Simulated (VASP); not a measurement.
# Cu2Sb (Fm-3m) in VASP: further runs

One crystal, Cu2Sb, is run at these levels: PBE; tasks: single point, relaxation of cell and atoms.

Everything below comes from runs of VASP 6.6.1. Logs are shortened: lines on timing, memory, paths and dates and some standing lists are left out, and cuts for length are marked.

## (1) The undisturbed crystal

It takes space group Fm-3m (No. 225, cubic). The conventional cell has a = 6.083 Å, b = 6.083 Å, c = 6.083 Å, α = 90.00°, β = 90.00°, γ = 90.00°. Cu (site symmetry -43m) is surrounded by 4 Sb at 2.63 Å. Sb (site symmetry m-3m) has 8 Cu at 2.63 Å as nearest neighbours.

The cell was built by a generator and needn't be a form met in nature.

## (2) Single point, PBE (random cell by space group and Wyckoff sites (Fm-3m, No. 225))

Contents of INCAR:

```
  PREC = Accurate
  ENCUT = 520
  EDIFF = 1E-7
  ISMEAR = 0
  SIGMA = 0.1
  LREAL = F
  LASPH = T
  NELM = 100
  ALGO = Normal
  ISIF = 2
  LWAVE = F
  LCHARG = F
  GGA = PE
  NBANDS = 20
```

Contents of KPOINTS:

```
regular mesh
0
Gamma
  6 6 6
```

Contents of POSCAR:

```
Cu2Sb
1.0
    0.0000000000      3.0412612590      3.0412612590
    3.0412612590      0.0000000000      3.0412612590
    3.0412612590      3.0412612590      0.0000000000
Cu Sb
2 1
Direct
    0.2500000000      0.2500000000      0.2500000000
    0.7500000000      0.7500000000      0.7500000000
    0.5000000000      0.5000000000      0.5000000000
```

Potentials or basis: VASP PAW PBE potentials, release 64 (Cu, Sb).

On the command line:

```
cat potpaw_PBE.64/Cu/POTCAR potpaw_PBE.64/Sb/POTCAR > POTCAR
mpirun -np 1 vasp_std > vasp.out
```

OUTCAR:

```text
PREC = Accurate
   ENCUT = 520
   EDIFF = 1E-7
   ISMEAR = 0
   LREAL = F
   LASPH = T
   NELM = 100
   ISIF = 2
   GGA = PE

 ion  position               nearest neighbor table
   1  0.250  0.250  0.250-   3 2.63   3 2.63   3 2.63   3 2.63
   2  0.750  0.750  0.750-   3 2.63   3 2.63   3 2.63   3 2.63
   3  0.500  0.500  0.500-   1 2.63   1 2.63   1 2.63   1 2.63   2 2.63   2 2.63   2 2.63   2 2.63

  LATTYP: Found a face centered cubic cell.
 ALAT       =     6.0825225180

  Lattice vectors:

 A1 = (   0.0000000000,   3.0412612590,   3.0412612590)
 A2 = (   3.0412612590,   0.0000000000,   3.0412612590)
 A3 = (   3.0412612590,   3.0412612590,   0.0000000000)

Analysis of symmetry for initial positions (statically):
=====================================================================
 Subroutine PRICEL returns:
 Original cell was already a primitive cell.

 Routine SETGRP: Setting up the symmetry group for a
 face centered cubic supercell.

 Subroutine GETGRP returns: Found 48 space group operations
 (whereof 48 operations were pure point group operations)
 out of a pool of 48 trial point group operations.

The static configuration has the point symmetry O_h .

Analysis of symmetry for dynamics (positions and initial velocities):
=====================================================================
 Subroutine PRICEL returns:
 Original cell was already a primitive cell.

 Routine SETGRP: Setting up the symmetry group for a
 face centered cubic supercell.

 Subroutine GETGRP returns: Found 48 space group operations
 (whereof 48 operations were pure point group operations)
 out of a pool of 48 trial point group operations.

The dynamic configuration has the point symmetry O_h .

 Subroutine INISYM returns: Found 48 space group operations
 (whereof 48 operations are pure point group operations),
 and found     1 'primitive' translations

----------------------------------------------------------------------------------------

                                     Primitive cell

  volume of cell :      56.2589

  direct lattice vectors                    reciprocal lattice vectors
     0.000000000  3.041261259  3.041261259    -0.164405474  0.164405474  0.164405474
     3.041261259  0.000000000  3.041261259     0.164405474 -0.164405474  0.164405474
     3.041261259  3.041261259  0.000000000     0.164405474  0.164405474 -0.164405474

  length of vectors
     4.300992919  4.300992919  4.300992919     0.284758635  0.284758635  0.284758635

  position of ions in fractional coordinates (direct lattice)
     0.250000000  0.250000000  0.250000000
     0.750000000  0.750000000  0.750000000
     0.500000000  0.500000000  0.500000000

  ion indices of the primitive-cell ions
   primitive index   ion index
                 1           1
                 2           2
                 3           3

----------------------------------------------------------------------------------------

 KPOINTS: regular mesh

Automatic generation of k-mesh.
 Grid dimensions read from file:
 generate k-points for:    6    6    6

 Generating k-lattice:

  Cartesian coordinates                     Fractional coordinates (reciprocal lattice)
    -0.027400912  0.027400912  0.027400912     0.166666667  0.000000000  0.000000000
     0.027400912 -0.027400912  0.027400912     0.000000000  0.166666667  0.000000000
     0.027400912  0.027400912 -0.027400912     0.000000000  0.000000000  0.166666667

  Length of vectors
     0.047459772  0.047459772  0.047459772

  Shift w.r.t. Gamma in fractional coordinates (k-lattice)
     0.000000000  0.000000000  0.000000000

 Subroutine IBZKPT returns following result:
 ===========================================

 Found     16 irreducible k-points:

 Following reciprocal coordinates:
            Coordinates               Weight
  0.000000  0.000000  0.000000      1.000000
  0.166667  0.000000  0.000000      8.000000
  0.333333  0.000000  0.000000      8.000000
  0.500000  0.000000  0.000000      4.000000
  0.166667  0.166667  0.000000      6.000000
  0.333333  0.166667  0.000000     24.000000
[... 8 lines left out ...]
 -0.333333  0.333333  0.166667     24.000000
 -0.333333  0.500000  0.166667     12.000000
   k-points           NKPTS =     16   k-points in BZ     NKDIM =     16   number of bands    NBANDS=     20
   number of dos      NEDOS =    301   number of ions     NIONS =      3
   total plane-waves  NPLWV =  32768
   dimension x,y,z NGX =    32 NGY =   32 NGZ =   32
   dimension x,y,z NGXF=    64 NGYF=   64 NGZF=   64
   ions per type =               2   1
   NGX,Y,Z   is equivalent  to a cutoff of  12.37, 12.37, 12.37 a.u.
   NGXF,Y,Z  is equivalent  to a cutoff of  24.74, 24.74, 24.74 a.u.
 SYSTEM =  unknown system
   PREC   = accura    normal or accurate (medium, high low for compatibility)
   ISTART =      0    job   : 0-new  1-cont  2-samecut
   ICHARG =      2    charge: 1-file 2-atom 10-const
   ISPIN  =      1    spin polarized calculation?
   LNONCOLLINEAR =      F non collinear calculations
   LSORBIT =      F    spin-orbit coupling
   LASPH  =      T    aspherical Exc in radial PAW
   ENCUT  =  520.0 eV  38.22 Ry    6.18 a.u.   8.00  8.00  8.00*2*pi/ulx,y,z
   NELM   =    100;   NELMIN=  2; NELMDL= -5     # of ELM steps
   EDIFF  = 0.1E-06   stopping-criterion for ELM
   LREAL  =      F    real-space projection
   EDIFFG = 0.1E-05   stopping-criterion for IOM
   NSW    =      0    number of steps for IOM
   IBRION =     -1    ionic relax: 0-MD 1-quasi-New 2-CG
   NFREE  =      0    steps in history (QN), initial steepest desc. (CG)
   ISIF   =      2    stress and relaxation
   ISYM   =      2    0-nonsym 1-usesym 2-fastsym
   POTIM  = 0.5000    time-step for ionic-motion
   TEBEG  =    0.0;   TEEND  =   0.0 temperature during run
   PSTRESS=    0.0 pullay stress
   NELECT =      27.0000    total number of electrons
   NUPDOWN=      -1.0000    fix difference up-down
   EMIN   =  10.00;   EMAX   =-10.00  energy-range for DOS
   EFERMI =   0.00;   METHOD = LEGACY
   ISMEAR =     0;   SIGMA  =   0.10  broadening in eV -4-tet -1-fermi 0-gaus
   EFERMI_NEDOS =   21; number of points for ismear=-14 and -15
   IALGO  =     38    algorithm
   IMIX   =      4    mixing-type and parameters
     AMIX     =   0.40;   BMIX     =  1.00
     AMIX_MAG =   1.60;   BMIX_MAG =  1.00
  volume/ion in A,a.u.               =      18.75       126.55
  Fermi-wavevector in a.u.,A,eV,Ry     =   1.281737  2.422132 22.352338  1.642851
  Thomas-Fermi vector in A             =   2.414090
   LORBIT       =      0    0 simple, 1 ext, 2 COOP (PROOUT), +10 PAW based schemes
   GGA     = PE    functional components
   LHFCALC =     F    Hartree Fock is set to
   AEXX    =    0.0000 exact exchange contribution
   IVDW    =     0    specifies the selected vdW correction
   LEPSILON=     F    determine dielectric tensor
   LRPA    =     F    only Hartree local field effects (RPA)
 non-spin polarized calculation
 Gauss-broadening in eV      SIGMA  =   0.10
  energy-cutoff  :      520.00
  volume of cell :       56.26
 maximum number of plane-waves:      1527
   NGX = 15   NGY = 15   NGZ = 15

 number of electron      27.0000019 magnetization

 Free energy of the ion-electron system (eV)
  ---------------------------------------------------
  ext. energy  EPLUGINS =         0.00000000
  ---------------------------------------------------
  free energy    TOTEN  =       -11.18025479 eV

  energy without entropy =      -11.17054730  energy(sigma->0) =      -11.17540104

 E-fermi :   6.5540     XC(G=0): -10.6694

 val. band max:        6.5160283784   @ k =   0.5000   0.1667   0.0000
 cond. band min:       6.7660836284   @ k =   0.1667   0.1667   0.0000
 fundamental gap:      0.2500552500
 Fermi energy:         6.5539505971

 k-point     1 :       0.0000    0.0000    0.0000
  band No.  band energies     occupation
      1      -4.7590      2.00000
      2       2.5726      2.00000
      3       2.5726      2.00000
      4       2.5726      2.00000
      5       3.2891      2.00000
      6       3.2891      2.00000
[... 12 lines left out ...]
     19      11.8299      0.00000
     20      15.1661      0.00000

 k-point     2 :       0.1667    0.0000    0.0000
  band No.  band energies     occupation
      1      -4.4996      2.00000
      2       2.3251      2.00000
      3       2.6316      2.00000
      4       2.6316      2.00000
      5       3.3493      2.00000
      6       3.3493      2.00000
[... 12 lines left out ...]
     19      13.3362      0.00000
     20      14.3151      0.00000

 k-point     3 :       0.3333    0.0000    0.0000
  band No.  band energies     occupation
      1      -3.8432      2.00000
      2       1.4942      2.00000
      3       2.7654      2.00000
      4       2.7654      2.00000
      5       3.5281      2.00000
      6       3.5281      2.00000
[... 12 lines left out ...]
     19      13.9915      0.00000
     20      15.0394      0.00000

 k-point     4 :       0.5000    0.0000    0.0000
  band No.  band energies     occupation
      1      -3.3854      2.00000
      2       0.8185      2.00000
      3       2.8467      2.00000
      4       2.8467      2.00000
      5       3.7331      2.00000
      6       3.7331      2.00000
[... 12 lines left out ...]
     19      16.3785      0.00000
     20      17.0233      0.00000

 k-point     5 :       0.1667    0.1667    0.0000
  band No.  band energies     occupation
      1      -4.4121      2.00000
      2       2.2126      2.00000
      3       2.6896      2.00000
      4       2.6896      2.00000
      5       3.3183      2.00000
      6       3.3953      2.00000
[... 12 lines left out ...]
     19      13.0815      0.00000
     20      14.1656      0.00000

 k-point     6 :       0.3333    0.1667    0.0000
  band No.  band energies     occupation
      1      -3.8773      2.00000
      2       1.7170      2.00000
      3       2.7141      2.00000
      4       2.8310      2.00000
      5       3.4093      2.00000
      6       3.5238      2.00000
[... 12 lines left out ...]
     19      14.9852      0.00000
     20      15.1204      0.00000

 k-point     7 :       0.5000    0.1667    0.0000
  band No.  band energies     occupation
      1      -3.2860      2.00000
      2       1.0818      2.00000
      3       2.5379      2.00000
      4       2.9137      2.00000
      5       3.6009      2.00000
      6       3.6202      2.00000
[... 12 lines left out ...]
     19      14.7826      0.00000
     20      16.6789      0.00000

 k-point     8 :      -0.3333    0.1667    0.0000
  band No.  band energies     occupation
      1      -3.4483      2.00000
      2       1.3356      2.00000
      3       2.5079      2.00000
      4       2.8260      2.00000
      5       3.5281      2.00000
      6       3.7061      2.00000
[... 12 lines left out ...]
     19      14.3715      0.00000
     20      15.0061      0.00000

 k-point     9 :      -0.1667    0.1667    0.0000
  band No.  band energies     occupation
      1      -4.1005      2.00000
      2       1.9934      2.00000
      3       2.6676      2.00000
      4       2.6912      2.00000
      5       3.3891      2.00000
      6       3.4862      2.00000
[... 12 lines left out ...]
     19      13.2912      0.00000
     20      14.8859      0.00000

 k-point    10 :       0.3333    0.3333    0.0000
  band No.  band energies     occupation
      1      -3.5157      2.00000
      2       1.3167      2.00000
      3       2.9965      2.00000
      4       2.9965      2.00000
      5       3.3775      2.00000
      6       3.5486      2.00000
[... 12 lines left out ...]
     19      15.2096      0.00000
     20      17.3545      0.00000

 k-point    11 :       0.5000    0.3333    0.0000
  band No.  band energies     occupation
      1      -3.0263      2.00000
      2       1.0001      2.00000
      3       2.6759      2.00000
      4       3.0895      2.00000
      5       3.4561      2.00000
      6       3.5201      2.00000
[... 12 lines left out ...]
     19      16.9575      0.00000
     20      17.2240      0.00000

 k-point    12 :      -0.3333    0.3333    0.0000
  band No.  band energies     occupation
      1      -2.9974      2.00000
      2       1.4855      2.00000
      3       1.8179      2.00000
      4       2.9791      2.00000
      5       3.5168      2.00000
      6       3.5998      2.00000
[... 12 lines left out ...]
     19      14.2113      0.00000
     20      14.3739      0.00000

 k-point    13 :       0.5000    0.5000    0.0000
  band No.  band energies     occupation
      1      -2.8507      2.00000
      2       0.6376      2.00000
      3       3.2079      2.00000
      4       3.2079      2.00000
      5       3.3459      2.00000
      6       3.4074      2.00000
[... 12 lines left out ...]
     19      17.2842      0.00000
     20      17.3110      0.00000

 k-point    14 :       0.5000    0.3333    0.1667
  band No.  band energies     occupation
      1      -3.3392      2.00000
      2       1.4160      2.00000
      3       2.4527      2.00000
      4       2.9377      2.00000
      5       3.4809      2.00000
      6       3.5881      2.00000
[... 12 lines left out ...]
     19      15.3613      0.00000
     20      16.6192      0.00000

 k-point    15 :      -0.3333    0.3333    0.1667
  band No.  band energies     occupation
      1      -2.9968      2.00000
      2       1.3674      2.00000
      3       1.9518      2.00000
      4       3.0378      2.00000
      5       3.5556      2.00000
      6       3.6032      2.00000
[... 12 lines left out ...]
     19      14.7083      0.00000
     20      17.1339      0.00000

 k-point    16 :      -0.3333    0.5000    0.1667
  band No.  band energies     occupation
      1      -2.8406      2.00000
      2       1.0800      2.00000
      3       2.2446      2.00000
      4       3.1929      2.00000
      5       3.4956      2.00000
      6       3.5810      2.00000
[... 12 lines left out ...]
     19      17.4626      0.00000
     20      17.5932      0.00000

------------------------ aborting loop because EDIFF is reached ----------------------------------------

  FORCE on cell =-STRESS in cart. coord.  units (eV):
  Direction    XX          YY          ZZ          XY          YZ          ZX
  --------------------------------------------------------------------------------------
  -------------------------------------------------------------------------------------
  Total        0.0574138      0.0574138      0.0574138     -0.0000000      0.0000000     -0.0000000
  in kB        1.6350666      1.6350666      1.6350666     -0.0000000      0.0000000     -0.0000000
  external PRESSURE =       1.6350666 kB  Pullay stress =       0.0000000 kB

 VOLUME and BASIS-vectors are now :
 -----------------------------------------------------------------------------
  energy-cutoff  :      520.00
  volume of cell :       56.26
      direct lattice vectors                 reciprocal lattice vectors
     0.000000000  3.041261259  3.041261259    -0.164405474  0.164405474  0.164405474
     3.041261259  0.000000000  3.041261259     0.164405474 -0.164405474  0.164405474
     3.041261259  3.041261259  0.000000000     0.164405474  0.164405474 -0.164405474

 POSITION                                       TOTAL-FORCE (eV/Angst)
 -----------------------------------------------------------------------------------
      1.52063      1.52063      1.52063         0.000000      0.000000      0.000000
      4.56189      4.56189      4.56189        -0.000000     -0.000000     -0.000000
      3.04126      3.04126      3.04126        -0.000000     -0.000000     -0.000000
 -----------------------------------------------------------------------------------
    total drift:                               -0.000000      0.000000      0.000000

  FREE ENERGIE OF THE ION-ELECTRON SYSTEM (eV)
  ---------------------------------------------------
  free  energy   TOTEN  =       -11.1802547909 eV

  energy  without entropy=      -11.1705472952  energy(sigma->0) =      -11.17540104
```

Run time: 9.5 s. Hardware: 1 thread of Intel Xeon 6975P-C (Granite Rapids), shared host; peak memory 0.17 GiB.

What came out:

```
Free energy            : -11.1803 eV
Pressure               : 0.2 GPa
Band gap on the k mesh : none (metal or under the smearing width)
```

Spin-orbit coupling is left out, which matters for the levels of Sb.

## (3) Relaxation of cell and atoms, PBE (random cell by space group and Wyckoff sites (Fm-3m, No. 225))

Contents of INCAR:

```
SYSTEM = Cu2Sb
ALGO = Normal
EDIFF = 1E-7
EDIFFG = -0.04
ENCUT = 600
GGA = PE
IBRION = 2
ISIF = 3
ISMEAR = 0
LASPH = .True.
LCHARG = .False.
LREAL = .False.
LWAVE = .False.
NELM = 100
NSW = 90
PREC = Accurate
SIGMA = 0.1
```

Contents of KPOINTS:

```
k-points
0
Gamma
  6 6 6
  0 0 0
```

Contents of POSCAR:

```
Cu2Sb
1.0
    0.0000000000      3.1448465900      3.1448465900
    3.1448465900      0.0000000000      3.1448465900
    3.1448465900      3.1448465900      0.0000000000
Cu Sb
2 1
Direct
    0.2500000000      0.2500000000      0.2500000000
    0.7500000000      0.7500000000      0.7500000000
    0.5000000000      0.5000000000      0.5000000000
```

Potentials or basis: VASP PAW PBE potentials, release 64 (Cu, Sb).

On the command line:

```
cat potpaw_PBE.64/Cu/POTCAR potpaw_PBE.64/Sb/POTCAR > POTCAR
mpirun -np 1 vasp_std > vasp.out
```

Run time: 33 s. Hardware: 1 thread of Intel Xeon 6975P-C (Granite Rapids), shared host; peak memory 0.21 GiB.

Results (log left out):

```yaml
Free_energy: -11.1816 eV
Relaxed_volume: 18.79 Å³/atom
Relaxed_cell: a = 4.304 Å, b = 4.304 Å, c = 4.304 Å, α = 60.00°, β = 60.00°, γ = 60.00°
Space_group_after_relaxing_to_0.05_Å: Fm-3m (No. 225)
Energy_gained_by_relaxing: 40.5 meV/atom
Ionic_steps: 3
Pressure_after_relaxing: 0.0 GPa
Band_gap_on_the_k_mesh: none (metal or under the smearing width)
```

Step by step:
```csv
step,energy change (eV),largest force (eV/Å),pressure (GPa),volume (Å³)
1,0.0000,0.0000,-6.02,62.21
2,-0.1175,0.0000,1.41,55.45
3,-0.1215,0.0000,0.01,56.38
```

Final structure:
```
Cu Sb
1.0
     0.00000    3.04349    3.04349
     3.04349    0.00000    3.04349
     3.04349    3.04349    0.00000
Cu Sb
2 1
Cartesian
  1.5217 1.5217 1.5217
  4.5652 4.5652 4.5652
  3.0435 3.0435 3.0435
```

Levels at points of the mesh, in eV from the Fermi level:
```csv
k point,band 11,band 12,band 13,band 14,band 15,band 16,band 17
"(0.00, 0.00, 0.00)",-2.07,2.03,2.03,2.03,2.45,3.43,3.43
"(0.50, 0.00, 0.00)",-2.66,-2.49,0.71,0.71,1.76,4.38,4.38
"(0.50, 0.50, 0.00)",-2.08,-1.77,-1.75,-1.75,1.18,2.55,10.65
```
